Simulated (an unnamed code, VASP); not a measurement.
# CdF2 in two plane-wave programs, part 3 of 3

Aim: how closely do two programs agree when they are given the same cell, functional and k mesh? The cell is taken from a series of runs on this material, whose earlier steps may have relaxed, scaled, displaced or heated it; both programs get it as it stands.

VASP 6.6.1 and the unnamed code.

So far: Starting point; the unnamed code: zone-centre phonons, PBE, pair 1; VASP: zone-centre phonons, PBE, pair 1; Side by side; the unnamed code: zone-centre phonons, PBE, pair 2.

**6. VASP: zone-centre phonons, PBE, pair 2**

Level of this step: PBE; plane waves and PAW (Cd, F) (VASP).

The same cell, functional and mesh now go to VASP, with its own data sets.

File INCAR:

```
SYSTEM = CdF2
PREC = Accurate
ENCUT = 600
EDIFF = 1E-08
NELM = 120
ISMEAR = 0
SIGMA = 0.01
LREAL = .FALSE.
ALGO = Normal
GGA = PE
NBANDS = 19
LORBIT = 11
LWAVE = .FALSE.
LCHARG = .FALSE.
ISIF = 2
IBRION = 8
LASPH = .TRUE.
GGA_COMPAT = .FALSE.
EFERMI = MIDGAP
NELMDL = -8
KPAR = 2
```

File POSCAR:

```
CdF2
1.0
    3.4826581757      0.0000000000      0.0000000000
   -1.7413290878      3.0160704528      0.0000000000
    0.0000000000      0.0000000000     27.6000000000
Cd F
1 2
Direct
    0.0000000000      0.0000000000      0.3623188406
    0.3333333333      0.6666666667      0.4000038239
    0.6666666667      0.3333333333      0.3246338573
```

File KPOINTS:

```
Automatic mesh
0
Gamma
9 9 1
0 0 0
```

PAW data sets: Cd and F (PBE family, release 64).

On the command line:

```console
mpirun -np 2 vasp_std
```

Numbers of over 12 decimals in the logs are rounded to 6 here.

The log of the run:

```text
[... set-up lines as in an earlier step ...]
 entering main loop
       N       E                     dE             d eps       ncg     rms          rms(c)
DAV:   1     0.272917871114E+03    0.27292E+03   -0.10499E+04   456   0.113E+03
DAV:   2     0.238903721658E+02   -0.24903E+03   -0.23942E+03   644   0.273E+02
DAV:   3    -0.119266350461E+02   -0.35817E+02   -0.35721E+02   516   0.120E+02
DAV:   4    -0.125127524016E+02   -0.58612E+00   -0.58573E+00   521   0.185E+01
[...]
DAV:  27    -0.106559006061E+02   -0.26975E-07    0.33241E-11   434   0.110E-04    0.760E-06
DAV:  28    -0.106559006228E+02   -0.16704E-07    0.11484E-10   391   0.459E-05    0.635E-06
DAV:  29    -0.106559006254E+02   -0.26089E-08    0.13182E-10   438   0.146E-05
   1 F= -.10655901E+02 E0= -.10655901E+02  d E =0.000000E+00
 Linear response reoptimize wavefunctions to high precision
DAV:   1    -0.106559006272E+02   -0.17940E-08    0.15717E-10   380   0.161E-05
DAV:   2    -0.106559006271E+02    0.10914E-09    0.15048E-10   458   0.244E-06
[...]
RMM:  10    -0.529919850771E+00   -0.52259E-07    0.31148E-08  2814   0.635E-05    0.415E-06
RMM:  11    -0.529919826599E+00    0.24173E-07    0.43319E-08  2825   0.359E-05    0.223E-06
RMM:  12    -0.529919833226E+00   -0.66273E-08    0.14357E-08  2528   0.327E-05    0.359E-07
 first order change of Fermi-energy  -0.34091E+00
 force on displaced ion       2 direction 1 :  -4.020  -0.000   0.000
 Linear response progress:
  Degree of freedom:   4/  4
       N       E                     dE             d eps       ncg     rms          rms(c)
RMM:   1    -0.566765832902E+00   -0.56677E+00    0.62559E-01   896   0.466E+00
RMM:   2    -0.562078784121E+00    0.46870E-02   -0.79907E-03   703   0.703E-01    0.186E-01
RMM:   3    -0.562958407607E+00   -0.87962E-03   -0.64101E-04   802   0.175E-01    0.102E-01
RMM:   4    -0.563878522319E+00   -0.92011E-03   -0.25544E-04   753   0.101E-01    0.156E-02
[...]
RMM:  17    -0.563709050384E+00    0.42735E-07    0.63748E-08   887   0.935E-05    0.347E-06
RMM:  18    -0.563708998365E+00    0.52019E-07    0.44323E-09   890   0.893E-05    0.224E-06
RMM:  19    -0.563708998589E+00   -0.22419E-09    0.35547E-08   795   0.492E-05    0.116E-06
 first order change of Fermi-energy  -0.22721E+01
 force on displaced ion       2 direction 3 :  -0.000   0.000  -5.828
 Linear response finished
```

OUTCAR, selected parts (step 6):

```text
  Total        1.0367622      1.0367622      0.0354537      0.0000000      0.0000000     -0.0000000
  in kB        5.7296528      5.7296528      0.1959342      0.0000000      0.0000000     -0.0000000
  external PRESSURE =       3.8850799 kB  Pullay stress =       0.0000000 kB

 POSITION                                       TOTAL-FORCE (eV/Angst)
 -----------------------------------------------------------------------------------
      0.00000      0.00000     10.00000         0.000000      0.000000     -0.000000
     -0.00000      2.01071     11.04011         0.000000     -0.000000      0.075095
      1.74133      1.00536      8.95989        -0.000000      0.000000     -0.075095
 -----------------------------------------------------------------------------------
    total drift:                               -0.000000      0.000000     -0.000230

[... 1 part as in an earlier step ...]

[... 1 further part left out ...]
```

**7. Side by side**

What differs besides the data sets and the points named for the pairs above, as far as they apply: the data sets hold 34 valence electrons in the unnamed code (on its PAW soft_1 files) and 26 in VASP. Total energies have different zeros and are not compared.

The two programs side by side:

```csv
quantity,unnamed code,VASP,difference
optical mode 1 to 2 (cm⁻¹),230.8,239.6,-3.68 %
optical mode 3 to 4 (cm⁻¹),264.9,277.7,-4.62 %
optical mode 5 (cm⁻¹),298.9,301.4,-0.80 %
optical mode 6 (cm⁻¹),320.1,318.8,+0.40 %
```

Modes are paired by rising frequency, not by their patterns, so a pair may set unlike modes beside each other; they are those without the splitting of longitudinal modes. Where the cell holds vacuum, a pressure given here is an average over it and none of the material.

**8. The unnamed code: zone-centre phonons, PBE, pair 3**

Second derivatives magnify differences that forces hide, and they need a tight electronic threshold.

The cell is taken from a series of runs on this material, whose earlier steps may have relaxed, scaled, displaced or heated it; both programs get it as it stands.

File input.yaml:

```yaml
crystal:
  lattice:
    - [3.4471208474, 0.0, 0.0]
    - [-1.7235604237, 3.0776229111, 0.0]
    - [0.0, 0.0, 27.6]
  atoms:
    - { symbol: Cd, position: [0.0, 0.0, 0.3623188406] }
    - { symbol: F, position: [0.3316459288, 0.6632918576, 0.3996052982] }
    - { symbol: F, position: [0.6683540712, 0.3367081424, 0.325032383] }
  periodic: [true, true, false]
kpoints:
  mp_grid: { grid: [9, 9, 1] }
hamiltonian:
  xc: pbe
  pseudopotentials: { kind: paw, paw: { folder: soft_1 } }
scf:
  occupations: { method: fixed }
output:
  eigenvalues: true
phonons:
  method: dfpt
```

On the command line:

```console
dft run input.yaml --threads 4 --pin off --max-ram 16384MiB --backend cpu --events-out ev --progress --plain --runs-dir out
```

The log of the run:

```text
[...]
Crystal: 3 atoms, lattice volume = 292.807 Å³
Basis set: ecut = 420 eV, 5687 PW (Γ), exchange–correlation on 48×48×384 points (8 copies of the dense FFT grid, shifted against one another)
Bands: 21, of which v1, the nominal top of the filled ones, is band 17 counted from 1 (16 counted from 0)
Symmetry: 4 space group operations
[...]
k-point 24: bands = [... 13 lower, -10.5624, -9.9185, -9.2128, -9.1403, -1.9841, 0.9531 (0.9531°), 1.6562, 2.4655]
  ° read free of the cell's end (the report's vacuum.weakly_bound_levels)
[...]
ASR residual: 4.871e-5 → 0.000e0 eV/Å²; symmetrization residual: 6.146e-6 eV/Å²
[...]
ASR residual per site (eV/Å²): 2.25e-5 4.74e-5 4.87e-5
  Γ frequencies (cm⁻¹): 0.00 0.00 0.00 225.83 234.10 254.39 267.06 296.31 317.85
[...]
[key lines of the parts left out:]
SCF converged after 10 iterations
Free energy (F): -9872.021215 eV
Fermi energy:    -8.855849 eV
```

The job ended after 29 s (4 threads of Arm Neoverse V2, shared host; peak memory 0.91 GiB).

**9. VASP: zone-centre phonons, PBE, pair 3**

The same cell, functional and mesh now go to VASP, with its own data sets.

INCAR is that of step 6.

File POSCAR:

```
CdF2
1.0
    3.4471208474      0.0000000000      0.0000000000
   -1.7235604237      3.0776229111      0.0000000000
    0.0000000000      0.0000000000     27.6000000000
Cd F
1 2
Direct
    0.0000000000      0.0000000000      0.3623188406
    0.3316459288      0.6632918576      0.3996052982
    0.6683540712      0.3367081424      0.3250323830
```

KPOINTS is that of step 6.

On the command line:

```console
mpirun -np 2 vasp_std
```

The log of the run:

```text
[... set-up lines as in an earlier step ...]
 entering main loop
       N       E                     dE             d eps       ncg     rms          rms(c)
DAV:   1     0.265401736237E+03    0.26540E+03   -0.10587E+04   990   0.113E+03
DAV:   2     0.211651982806E+02   -0.24424E+03   -0.23270E+03  1377   0.270E+02
DAV:   3    -0.119690222263E+02   -0.33134E+02   -0.32513E+02  1085   0.116E+02
DAV:   4    -0.125305880485E+02   -0.56157E+00   -0.56123E+00  1154   0.170E+01
[...]
DAV:  27    -0.106604334785E+02   -0.16448E-07    0.15765E-11   957   0.120E-04    0.149E-05
DAV:  28    -0.106604334976E+02   -0.19087E-07    0.69467E-11   810   0.481E-05    0.138E-05
DAV:  29    -0.106604335040E+02   -0.64501E-08    0.11635E-10   899   0.322E-05
   1 F= -.10660434E+02 E0= -.10660434E+02  d E =0.000000E+00
 Linear response reoptimize wavefunctions to high precision
DAV:   1    -0.106604335050E+02   -0.93996E-09    0.12640E-10   836   0.130E-05
DAV:   2    -0.106604335049E+02    0.50932E-10    0.12760E-10   953   0.189E-06
 Linear response DOF=           6
 Linear response progress:
[...]
RMM:  11    -0.530277377440E+00    0.27263E-07   -0.11091E-09  1774   0.783E-05    0.577E-06
RMM:  12    -0.530277358508E+00    0.18932E-07   -0.14374E-09  1775   0.590E-05    0.422E-06
RMM:  13    -0.530277358370E+00    0.13819E-09   -0.13321E-09  1807   0.711E-05    0.209E-06
 first order change of Fermi-energy   0.46431E+00
 force on displaced ion       2 direction 2 :  -0.000  -3.849   0.264
 Linear response progress:
  Degree of freedom:   6/  6
       N       E                     dE             d eps       ncg     rms          rms(c)
RMM:   1    -0.566779185008E+00   -0.56678E+00    0.61859E-01  1901   0.466E+00
RMM:   2    -0.561681054060E+00    0.50981E-02   -0.82370E-03  1474   0.713E-01    0.182E-01
RMM:   3    -0.562564500493E+00   -0.88345E-03   -0.64251E-04  1678   0.174E-01    0.100E-01
RMM:   4    -0.563482962774E+00   -0.91846E-03   -0.25153E-04  1574   0.997E-02    0.157E-02
[...]
RMM:  17    -0.563323536739E+00    0.35246E-07    0.97669E-08  1855   0.124E-04    0.372E-06
RMM:  18    -0.563323479927E+00    0.56812E-07    0.27710E-08  1860   0.121E-04    0.186E-06
RMM:  19    -0.563323485061E+00   -0.51342E-08    0.13438E-08  1702   0.762E-05    0.137E-06
 first order change of Fermi-energy  -0.22346E+01
 force on displaced ion       2 direction 3 :  -0.000   0.255  -5.705
 Linear response finished
```

OUTCAR, selected parts (step 9):

```text
  Total        1.1191577      0.5360126      0.0276160      0.0000000     -0.0199045      0.0000000
  in kB        6.1237981      2.9329495      0.1511087      0.0000000     -0.1089132      0.0000000
  external PRESSURE =       3.0692854 kB  Pullay stress =       0.0000000 kB

 POSITION                                       TOTAL-FORCE (eV/Angst)
 -----------------------------------------------------------------------------------
      0.00000      0.00000     10.00000         0.000000     -0.000000      0.000000
      0.00000      2.04136     11.02911         0.000000     -0.009747      0.071745
      1.72356      1.03626      8.97089        -0.000000      0.009747     -0.071745
 -----------------------------------------------------------------------------------
    total drift:                               -0.000000     -0.000011     -0.000019

[... 2 further parts left out ...]
```

**10. Differences**

What differs besides the data sets and the points named for the pairs above, as far as they apply: the data sets hold 34 valence electrons in the unnamed code (on its PAW soft_1 files) and 26 in VASP. Total energies have different zeros and are not compared.

Compared:

```csv
quantity,unnamed code,VASP,difference
optical mode 1 (cm⁻¹),225.8,235.7,-4.18 %
optical mode 2 (cm⁻¹),234.1,243.2,-3.74 %
optical mode 3 (cm⁻¹),254.4,266.8,-4.66 %
optical mode 4 (cm⁻¹),267.1,280.1,-4.64 %
optical mode 5 (cm⁻¹),296.3,299.0,-0.91 %
optical mode 6 (cm⁻¹),317.9,317.4,+0.14 %
```

Modes are paired by rising frequency, not by their patterns, so a pair may set unlike modes beside each other; they are those without the splitting of longitudinal modes. Where the cell holds vacuum, a pressure given here is an average over it and none of the material.

**11. What came out**

- r.m.s. difference of the optical zone-centre modes, each program's sorted by frequency (zone-centre phonons, PBE, pair 1): 9.6 cm⁻¹
- difference in optical mode 3 to 4 (zone-centre phonons, PBE, pair 1): -4.7 %
- r.m.s. difference of the optical zone-centre modes, each program's sorted by frequency (zone-centre phonons, PBE, pair 2): 9.1 cm⁻¹
- difference in optical mode 3 to 4 (zone-centre phonons, PBE, pair 2): -4.6 %
- r.m.s. difference of the optical zone-centre modes, each program's sorted by frequency (zone-centre phonons, PBE, pair 3): 9.2 cm⁻¹
- difference in optical mode 3 (zone-centre phonons, PBE, pair 3): -4.7 %

What this shows: The r.m.s. difference of the optical zone-centre modes, each program's sorted by frequency is 9.6 cm⁻¹ (zone-centre phonons, PBE, pair 1). The data sets hold unlike numbers of valence electrons (34 in the unnamed code and 26 in VASP), so part of the differences may come from the potentials. Among the rows given in per cent, the largest difference of the zone-centre phonons, PBE, pair 1 pair is in optical mode 3 to 4, -4.7 %. Among the rows given in per cent, the largest difference of the zone-centre phonons, PBE, pair 2 pair is in optical mode 3 to 4, -4.6 %. Among the rows given in per cent, the largest difference of the zone-centre phonons, PBE, pair 3 pair is in optical mode 3, -4.7 %. Such differences can come from data sets, numerical settings and the points named under the comparisons, not from the functional's error against experiment.

[Lines on the potential files, build, host, timing and source positions are cut from VASP's logs without a mark.]

[Logs are printed without paths, hosts, clocks, repeated set-up lines and the standing remarks that a program may print on its own settings, such as how far it seeks lower states.]

[Hosts, paths, dates, database ids (printed as entryN), source tags and the programs' standing remarks are cut or masked in the printed files.]

[VASP runs that did not converge can be left out without a line of their own.]
